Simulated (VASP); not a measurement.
# Mg3Zr (Pm-3m) in VASP: a series of runs, part 2 of 2

VASP 6.6.1. The steps go on from the part before.

## Step 3: Single point, LDA

This run uses another cell than the first one, of 23.23 Å³/atom.

INCAR

```
SYSTEM = Mg3Zr
PREC = Accurate ; ENCUT = 600
EDIFF = 1E-6 ; ISMEAR = -1
SIGMA = 0.1 ; LREAL = .False.
LASPH = .True. ; NELM = 120
ALGO = Normal ; ISIF = 2
LWAVE = .False. ; LCHARG = .False.
GGA = CA ; NBANDS = 17
GGA_COMPAT = .False.
```

KPOINTS

```
Automatic mesh
0
Gamma
  5 5 5
  0 0 0
```

POSCAR

```
Mg3Zr
1.0
    4.5294296764      0.0000000000      0.0000000000
    0.0000000000      4.5294296764      0.0000000000
    0.0000000000      0.0000000000      4.5294296764
Zr Mg
1 3
Direct
    0.0000000000      0.0000000000      0.0000000000
    0.5000000000      0.0000000000      0.0000000000
    0.0000000000      0.0000000000      0.5000000000
    0.0000000000      0.5000000000      0.0000000000
```

Potentials or basis: VASP PAW LDA potentials, release 64 (Zr_sv, Mg).

Launch:

```console
cat potpaw_LDA.64/Zr_sv/POTCAR potpaw_LDA.64/Mg/POTCAR > POTCAR
mpirun -np 1 vasp_std > vasp.out
```

OUTCAR:

```text
SYSTEM = Mg3Zr
   PREC = Accurate
   ENCUT = 600
   EDIFF = 1E-6
   ISMEAR = -1
   LREAL = .False.
   LASPH = .True.
   NELM = 120
   ISIF = 2
   GGA = CA

 ion  position               nearest neighbor table
   1  0.000  0.000  0.000-   2 2.26   3 2.26   4 2.26   3 2.26   4 2.26   2 2.26
   2  0.500  0.000  0.000-   1 2.26   1 2.26   4 3.20   3 3.20   4 3.20   3 3.20   3 3.20   4 3.20
                             3 3.20   4 3.20
   3  0.000  0.000  0.500-   1 2.26   1 2.26   4 3.20   2 3.20   2 3.20   4 3.20   4 3.20   4 3.20
                             2 3.20   2 3.20
   4  0.000  0.500  0.000-   1 2.26   1 2.26   3 3.20   3 3.20   2 3.20   2 3.20   3 3.20   3 3.20
                             2 3.20   2 3.20

  LATTYP: Found a simple cubic cell.
 ALAT       =     4.5294296764

  Lattice vectors:

 A1 = (   4.5294296764,   0.0000000000,   0.0000000000)
 A2 = (   0.0000000000,   4.5294296764,   0.0000000000)
 A3 = (   0.0000000000,   0.0000000000,   4.5294296764)

Analysis of symmetry for initial positions (statically):
=====================================================================
 Subroutine PRICEL returns:
 Original cell was already a primitive cell.

 Routine SETGRP: Setting up the symmetry group for a
 simple cubic supercell.

 Subroutine GETGRP returns: Found 48 space group operations
 (whereof 48 operations were pure point group operations)
 out of a pool of 48 trial point group operations.

The static configuration has the point symmetry O_h .

Analysis of symmetry for dynamics (positions and initial velocities):
=====================================================================
 Subroutine PRICEL returns:
 Original cell was already a primitive cell.

 Routine SETGRP: Setting up the symmetry group for a
 simple cubic supercell.

 Subroutine GETGRP returns: Found 48 space group operations
 (whereof 48 operations were pure point group operations)
 out of a pool of 48 trial point group operations.

The dynamic configuration has the point symmetry O_h .

 Subroutine INISYM returns: Found 48 space group operations
 (whereof 48 operations are pure point group operations),
 and found     1 'primitive' translations

----------------------------------------------------------------------------------------

                                     Primitive cell

  volume of cell :      92.9246

  direct lattice vectors                    reciprocal lattice vectors
     4.529429676  0.000000000  0.000000000     0.220778348  0.000000000  0.000000000
     0.000000000  4.529429676  0.000000000     0.000000000  0.220778348  0.000000000
     0.000000000  0.000000000  4.529429676     0.000000000  0.000000000  0.220778348

  length of vectors
     4.529429676  4.529429676  4.529429676     0.220778348  0.220778348  0.220778348

  position of ions in fractional coordinates (direct lattice)
     0.000000000  0.000000000  0.000000000
     0.500000000  0.000000000  0.000000000
     0.000000000  0.000000000  0.500000000
     0.000000000  0.500000000  0.000000000

  ion indices of the primitive-cell ions
   primitive index   ion index
                 1           1
[... 26 lines left out ...]
 ===========================================

 Found     10 irreducible k-points:

 Following reciprocal coordinates:
            Coordinates               Weight
  0.000000  0.000000  0.000000      1.000000
  0.200000  0.000000  0.000000      6.000000
  0.400000  0.000000  0.000000      6.000000
  0.200000  0.200000  0.000000     12.000000
  0.400000  0.200000  0.000000     24.000000
  0.400000  0.400000  0.000000     12.000000
  0.200000  0.200000  0.200000      8.000000
  0.400000  0.200000  0.200000     24.000000
  0.400000  0.400000  0.200000     24.000000
  0.400000  0.400000  0.400000      8.000000
   k-points           NKPTS =     10   k-points in BZ     NKDIM =     10   number of bands    NBANDS=     17
   number of dos      NEDOS =    301   number of ions     NIONS =      4
   total plane-waves  NPLWV =  46656
   dimension x,y,z NGX =    36 NGY =   36 NGZ =   36
   dimension x,y,z NGXF=    72 NGYF=   72 NGZF=   72
   ions per type =               1   3
   NGX,Y,Z   is equivalent  to a cutoff of  13.21, 13.21, 13.21 a.u.
   NGXF,Y,Z  is equivalent  to a cutoff of  26.43, 26.43, 26.43 a.u.
 SYSTEM =  Mg3Zr
   PREC   = accura    normal or accurate (medium, high low for compatibility)
   ISTART =      0    job   : 0-new  1-cont  2-samecut
   ICHARG =      2    charge: 1-file 2-atom 10-const
   ISPIN  =      1    spin polarized calculation?
   LNONCOLLINEAR =      F non collinear calculations
   LSORBIT =      F    spin-orbit coupling
   LASPH  =      T    aspherical Exc in radial PAW
   ENCUT  =  600.0 eV  44.10 Ry    6.64 a.u.   9.05  9.05  9.05*2*pi/ulx,y,z
   NELM   =    120;   NELMIN=  2; NELMDL= -5     # of ELM steps
   EDIFF  = 0.1E-05   stopping-criterion for ELM
   LREAL  =      F    real-space projection
   EDIFFG = 0.1E-04   stopping-criterion for IOM
   NSW    =      0    number of steps for IOM
   IBRION =     -1    ionic relax: 0-MD 1-quasi-New 2-CG
   NFREE  =      0    steps in history (QN), initial steepest desc. (CG)
   ISIF   =      2    stress and relaxation
   ISYM   =      2    0-nonsym 1-usesym 2-fastsym
   POTIM  = 0.5000    time-step for ionic-motion
   TEBEG  =    0.0;   TEEND  =   0.0 temperature during run
   PSTRESS=    0.0 pullay stress
   NELECT =      18.0000    total number of electrons
   NUPDOWN=      -1.0000    fix difference up-down
   EMIN   =  10.00;   EMAX   =-10.00  energy-range for DOS
   EFERMI =   0.00;   METHOD = LEGACY
   ISMEAR =    -1;   SIGMA  =   0.10  broadening in eV -4-tet -1-fermi 0-gaus
   EFERMI_NEDOS =   21; number of points for ismear=-14 and -15
   IALGO  =     38    algorithm
   IMIX   =      4    mixing-type and parameters
     AMIX     =   0.40;   BMIX     =  1.00
     AMIX_MAG =   1.60;   BMIX_MAG =  1.00
  volume/ion in A,a.u.               =      23.23       156.77
  Fermi-wavevector in a.u.,A,eV,Ry     =   0.947230  1.790005 12.207757  0.897245
  Thomas-Fermi vector in A             =   2.075304
   LORBIT       =      0    0 simple, 1 ext, 2 COOP (PROOUT), +10 PAW based schemes
   GGA     = CA    functional components
   LHFCALC =     F    Hartree Fock is set to
   AEXX    =    0.0000 exact exchange contribution
   IVDW    =     0    specifies the selected vdW correction
   LEPSILON=     F    determine dielectric tensor
   LRPA    =     F    only Hartree local field effects (RPA)
 non-spin polarized calculation
  energy-cutoff  :      600.00
  volume of cell :       92.92
 maximum number of plane-waves:      3116
   NGX = 19   NGY = 19   NGZ = 19

 number of electron      18.0000000 magnetization

 Free energy of the ion-electron system (eV)
  ---------------------------------------------------
  ext. energy  EPLUGINS =         0.00000000
  ---------------------------------------------------
  free energy    TOTEN  =        -3.36744850 eV

  energy without entropy =       -3.16678951  energy(sigma->0) =       -3.26711900

 E-fermi :   2.6200     XC(G=0):  -8.8527

 val. band max:        2.5872308911   @ k =   0.4000   0.2000   0.2000
 cond. band min:       2.6240242192   @ k =   0.4000   0.4000   0.2000
 fundamental gap:      0.0367933281
 Fermi energy:         2.6199927697

 k-point     1 :       0.0000    0.0000    0.0000
  band No.  band energies     occupation
      1     -44.6770      2.00000
      2     -23.2265      2.00000
      3     -23.2265      2.00000
      4     -23.2265      2.00000
      5      -2.4435      2.00000
      6       1.4050      1.99999
[... 177 lines left out ...]
      4     -23.2974      2.00000
      5       0.7828      2.00000
      6       1.2346      2.00000
[... 9 lines left out ...]
     16       8.1156      0.00000
     17       8.6953      0.00000

------------------------ aborting loop because EDIFF is reached ----------------------------------------

  FORCE on cell =-STRESS in cart. coord.  units (eV):
  Direction    XX          YY          ZZ          XY          YZ          ZX
  --------------------------------------------------------------------------------------
  -------------------------------------------------------------------------------------
  Total       17.3608375     17.3608375     17.3608375     -0.0000000     -0.0000000     -0.0000000
  in kB      299.3303068    299.3303068    299.3303068     -0.0000000     -0.0000000     -0.0000000
  external PRESSURE =     299.3303068 kB  Pullay stress =       0.0000000 kB

 VOLUME and BASIS-vectors are now :
 -----------------------------------------------------------------------------
  energy-cutoff  :      600.00
  volume of cell :       92.92
      direct lattice vectors                 reciprocal lattice vectors
     4.529429676  0.000000000  0.000000000     0.220778348  0.000000000  0.000000000
     0.000000000  4.529429676  0.000000000     0.000000000  0.220778348  0.000000000
     0.000000000  0.000000000  4.529429676     0.000000000  0.000000000  0.220778348

 POSITION                                       TOTAL-FORCE (eV/Angst)
 -----------------------------------------------------------------------------------
      0.00000      0.00000      0.00000         0.000000      0.000000      0.000000
      2.26471      0.00000      0.00000         0.000000      0.000000      0.000000
      0.00000      0.00000      2.26471         0.000000      0.000000      0.000000
      0.00000      2.26471      0.00000         0.000000      0.000000      0.000000
 -----------------------------------------------------------------------------------
    total drift:                                0.000000     -0.000000     -0.000000

  FREE ENERGIE OF THE ION-ELECTRON SYSTEM (eV)
  ---------------------------------------------------
  free  energy   TOTEN  =        -3.3674485017 eV

  energy  without entropy=       -3.1667895066  energy(sigma->0) =       -3.26711900
```

OSZICAR:

```text
N       E                     dE             d eps       ncg     rms          rms(c)
DAV:   1     0.125699181421E+03    0.12570E+03   -0.81740E+03   340   0.100E+03
DAV:   2     0.236238734758E+01   -0.12334E+03   -0.11715E+03   452   0.227E+02
DAV:   3    -0.405718869665E+01   -0.64196E+01   -0.62292E+01   628   0.429E+01
DAV:   4    -0.413233243715E+01   -0.75144E-01   -0.75011E-01   379   0.461E+00
DAV:   5    -0.413403017144E+01   -0.16977E-02   -0.16972E-02   553   0.549E-01    0.126E+01
DAV:   6    -0.345603307188E+01    0.67800E+00   -0.28599E+00   347   0.757E+00    0.102E+01
DAV:   7    -0.338333028910E+01    0.72703E-01   -0.26226E-01   368   0.358E+00    0.502E+00
DAV:   8    -0.336866779314E+01    0.14662E-01   -0.73775E-02   565   0.186E+00    0.649E-01
DAV:   9    -0.336748149050E+01    0.11863E-02   -0.34145E-03   403   0.450E-01    0.303E-01
DAV:  10    -0.336748520513E+01   -0.37146E-05   -0.27569E-03   462   0.428E-01    0.102E-01
DAV:  11    -0.336746527937E+01    0.19926E-04   -0.57465E-05   399   0.689E-02    0.640E-02
DAV:  12    -0.336744922890E+01    0.16050E-04   -0.15669E-04   480   0.966E-02    0.221E-02
DAV:  13    -0.336744850173E+01    0.72717E-06   -0.40624E-06   414   0.185E-02
   1 F= -.33674485E+01 E0= -.32671190E+01  d E =-.200659E+00
```

stdout:

```text
POSCAR found type information on POSCAR ZrMg
 POSCAR found :  2 types and       4 ions
 scaLAPACK will be used
 LDA part: xc-table for (Slater(with rela. corr.)+CA(PZ))
 , standard interpolation
 POSCAR, INCAR and KPOINTS ok, starting setup
 FFT: planning ... GRIDC
 FFT: planning ... GRID_SOFT
 FFT: planning ... GRID
 WAVECAR not read
 entering main loop
```

Run time: 13 s. Hardware: 1 thread of Intel Xeon 8481C, shared host; peak memory 0.18 GiB.

Results:

- Free energy: -3.3674 eV
- Pressure: 29.9 GPa
- Band gap on the k mesh: zero (bands 9 and 10 overlap by 0.57 eV)

Levels at points of the mesh, in eV from the Fermi level:
```csv
k point,band 7,band 8,band 9,band 10,band 11,band 12
"(0.00, 0.00, 0.00)",-1.21,0.47,0.47,0.47,2.06,2.06
```

Caveat: the cell stands under pressure.

## Step 4: Single point, LDA

This run uses another cell than the first one, of 26.44 Å³/atom.

INCAR

```
PREC = Accurate
ENCUT = 600
EDIFF = 1E-6
ISMEAR = -1
SIGMA = 0.1
LREAL = False
LASPH = True
NELM = 120
ALGO = Normal
ISIF = 2
LWAVE = False
LCHARG = False
NBANDS = 17
GGA_COMPAT = False
```

KPOINTS

```
regular mesh
0
Gamma
  5 5 5
```

POSCAR

```
Mg3Zr
1.0
    4.7291162734      0.0000000000      0.0000000000
    0.0000000000      4.7291162734      0.0000000000
    0.0000000000      0.0000000000      4.7291162734
Zr Mg
1 3
Direct
    0.0000000000      0.0000000000      0.0000000000
    0.5000000000      0.0000000000      0.0000000000
    0.0000000000      0.0000000000      0.5000000000
    0.0000000000      0.5000000000      0.0000000000
```

Launch:

```console
cat potpaw_LDA.64/Zr_sv/POTCAR potpaw_LDA.64/Mg/POTCAR > POTCAR
mpirun -np 1 vasp_std > vasp.out
```

Run time: 21 s. Hardware: 1 thread of Intel Xeon 8481C, shared host; peak memory 0.2 GiB.

It converged, with:

* Free energy: -5.3405 eV
* Pressure: 19.9 GPa
* Band gap on the k mesh: zero (bands 9 and 10 overlap by 0.78 eV)

Levels at points of the mesh, in eV from the Fermi level:
```
           k point  band 5  band 6  band 7  band 8  band 9  band 10  band 11  band 12  band 13  band 14
(0.00, 0.00, 0.00)   -4.91   -1.30   -1.30    0.54    0.54     0.54     1.72     1.72     1.72     4.74
```

Caveat: the cell stands under pressure.

## Step 5: Single point, LDA

This run uses another cell than the first one, of 20.82 Å³/atom.

INCAR

```
SYSTEM = Mg3Zr
PREC     = Accurate       ! precision mode
ENCUT    = 600            ! plane-wave cutoff, eV
EDIFF    = 1E-6           ! SCF threshold, eV
ISMEAR   = -1             ! smearing method
SIGMA    = 0.1            ! smearing width, eV
LREAL    = .FALSE.        ! projectors in reciprocal space
LASPH    = .TRUE.         ! aspherical terms in the spheres
NELM     = 120            ! most SCF steps
ALGO     = Normal         ! electronic algorithm
ISIF     = 2              ! what is computed and relaxed
LWAVE    = .FALSE.        ! write WAVECAR
LCHARG   = .FALSE.        ! write CHGCAR
NBANDS   = 17             ! bands
GGA_COMPAT= .FALSE.
```

KPOINTS

```
regular mesh
0
G
  6 6 6
  0 0 0
```

POSCAR

```
Mg3Zr
1.0
    4.3672445636      0.0000000000      0.0000000000
    0.0000000000      4.3672445636      0.0000000000
    0.0000000000      0.0000000000      4.3672445636
Zr Mg
1 3
Direct
    0.0000000000      0.0000000000      0.0000000000
    0.0000000000      0.5000000000      0.5000000000
    0.5000000000      0.0000000000      0.5000000000
    0.5000000000      0.5000000000      0.0000000000
```

Launch:

```console
cat potpaw_LDA.64/Zr_sv/POTCAR potpaw_LDA.64/Mg/POTCAR > POTCAR
mpirun -np 1 vasp_std > vasp.out
```

It took 22 s on 1 thread of Intel Xeon 8481C, shared host; peak memory 0.19 GiB.

It converged, with:

| Quantity | Value |
| --- | --- |
| Free energy | -14.7622 eV |
| Pressure | -0.3 GPa |
| Band gap on the k mesh | zero (bands 9 and 10 overlap by 1.47 eV) |

Levels at points of the mesh, in eV from the Fermi level:
| k point | band 6 | band 7 | band 8 | band 9 | band 10 | band 11 | band 12 | band 13 |
| --- | --- | --- | --- | --- | --- | --- | --- | --- |
| (0.00, 0.00, 0.00) | -1.25 | -1.25 | 0.88 | 0.88 | 0.88 | 1.12 | 1.12 | 1.12 |
| (0.50, 0.00, 0.00) | -4.50 | -0.78 | -0.35 | -0.35 | 1.32 | 1.96 | 3.09 | 3.11 |
| (0.50, 0.50, 0.00) | -2.48 | -2.38 | -2.38 | 0.16 | 0.16 | 1.83 | 2.16 | 2.23 |
| (0.50, 0.50, 0.50) | -2.23 | -2.23 | -1.40 | -0.44 | -0.44 | -0.44 | 1.35 | 2.20 |

## Step 6: Relaxation of cell and atoms, LDA, target pressure 10 GPa, at which the enthalpy is minimised

INCAR

```
SYSTEM = Mg3Zr
PREC     = Accurate       ! precision mode
ENCUT    = 600            ! plane-wave cutoff, eV
EDIFF    = 1E-7           ! SCF threshold, eV
ISMEAR   = -1             ! smearing method
SIGMA    = 0.1            ! smearing width, eV
LREAL    = .False.        ! projectors in reciprocal space
LASPH    = .True.         ! aspherical terms in the spheres
NELM     = 120            ! most SCF steps
ALGO     = Normal         ! electronic algorithm
ISIF     = 3              ! what is computed and relaxed
LWAVE    = .False.        ! write WAVECAR
LCHARG   = .False.        ! write CHGCAR
GGA      = CA             ! functional
IBRION   = 2              ! ionic algorithm
NSW      = 60             ! ionic steps
EDIFFG   = -0.03          ! ionic threshold
PSTRESS  = 100.0        
GGA_COMPAT= .False.      
NELMIN   = 4
```

KPOINTS

```
Automatic mesh
0
Gamma
  5 5 5
  0 0 0
```

POSCAR

```
Mg3Zr
1.0
    4.8500000000      0.0000000000      0.0000000000
    0.0000000000      4.8500000000      0.0000000000
    0.0000000000      0.0000000000      4.8500000000
Zr Mg
1 3
Direct
    0.0000000000      0.0000000000      0.0000000000
    0.5000000000      0.0000000000      0.0000000000
    0.0000000000      0.0000000000      0.5000000000
    0.0000000000      0.5000000000      0.0000000000
```

Potentials or basis: VASP PAW LDA potentials, release 64 (Zr_sv, Mg).

Launch:

```console
cat potpaw_LDA.64/Zr_sv/POTCAR potpaw_LDA.64/Mg/POTCAR > POTCAR
mpirun -np 1 vasp_std > vasp.out
```

Wall time 47 s (1 thread of Intel Xeon 8481C, shared host); peak memory 0.21 GiB.

Results (log left out):

- Free energy: -7.2098 eV
- Relaxed volume: 31.66 Å³/atom
- Relaxed cell: a = 5.022 Å, b = 5.022 Å, c = 5.022 Å, α = 90.00°, β = 90.00°, γ = 90.00°
- Space group after relaxing (to 0.1 Å): Pm-3m (No. 221)
- Energy change on relaxing (the run minimises the enthalpy): -241.7 meV/atom
- Ionic steps: 3
- Pressure after relaxing: 10.0 GPa
- Band gap on the k mesh: zero (bands 9 and 10 overlap by 1.15 eV)

Step by step:
| step | energy change (eV) | largest force (eV/Å) | pressure (GPa) | volume (Å³) |
| --- | --- | --- | --- | --- |
| 1 | 0.0000 | 0.0000 | 15.07 | 114.08 |
| 2 | -1.1460 | 0.0000 | 9.11 | 129.63 |
| 3 | -0.9668 | 0.0000 | 10.02 | 126.63 |

Final structure:
```cif
data_structure
_symmetry_space_group_name_H-M 'P 1'
_symmetry_Int_Tables_number 1
_cell_length_a 5.0216
_cell_length_b 5.0216
_cell_length_c 5.0216
_cell_angle_alpha 90.000
_cell_angle_beta 90.000
_cell_angle_gamma 90.000
_cell_volume 126.63
loop_
_atom_site_label
_atom_site_type_symbol
_atom_site_fract_x
_atom_site_fract_y
_atom_site_fract_z
_atom_site_occupancy
Zr1 Zr 0.00000 0.00000 0.00000 1
Mg1 Mg 0.50000 0.00000 0.00000 1
Mg2 Mg 0.00000 0.00000 0.50000 1
Mg3 Mg 0.00000 0.50000 0.00000 1
```

Levels at points of the mesh, in eV from the Fermi level:
| k point | band 5 | band 6 | band 7 | band 8 | band 9 | band 10 | band 11 | band 12 |
| --- | --- | --- | --- | --- | --- | --- | --- | --- |
| (0.00, 0.00, 0.00) | -4.74 | -1.42 | -1.42 | 0.56 | 0.56 | 0.56 | 1.27 | 1.27 |

Caveat: the cell is relaxed towards a set pressure, so the run minimises the enthalpy, not the energy.

## Step 7: Summary

| task | cell | k mesh | gap on the mesh (eV) | pressure (GPa) |
| --- | --- | --- | --- | --- |
| relaxation of cell and atoms | relaxed from a = 4.850 Å, 4 atoms, atomic positions A | 5 × 5 × 5 | none | 0.1 |
| single point | a = 4.529 Å, 4 atoms, atomic positions A | 5 × 5 × 5 | none | 29.9 |
| single point | a = 4.729 Å, 4 atoms, atomic positions A | 5 × 5 × 5 | none | 19.9 |
| single point | a = 4.367 Å, 4 atoms, atomic positions B | 6 × 6 × 6 | none | -0.3 |
| relaxation of cell and atoms | relaxed to 10 GPa from a = 4.850 Å, 4 atoms, atomic positions A | 5 × 5 × 5 | none | 10.0 |

Alike in all rows: level LDA; potentials or basis VASP PAW LDA potentials, release 64 (Zr_sv, Mg); no spin polarisation; cutoff (eV) 600; smearing fermi-dirac 0.1 eV.

Caveats: the cell stands under pressure (at least some runs); the volume moved by over 15 % at a fixed basis, so the end points are rough (at least some runs); the highest band is partly filled, so the run has too few bands (at least some runs); the cell is relaxed towards a set pressure, so the run minimises the enthalpy, not the energy (at least some runs).

Absolute energies hang on the potentials; compare differences alone.

The gap in the log of VASP goes by the Fermi energy; the results here count the filled bands.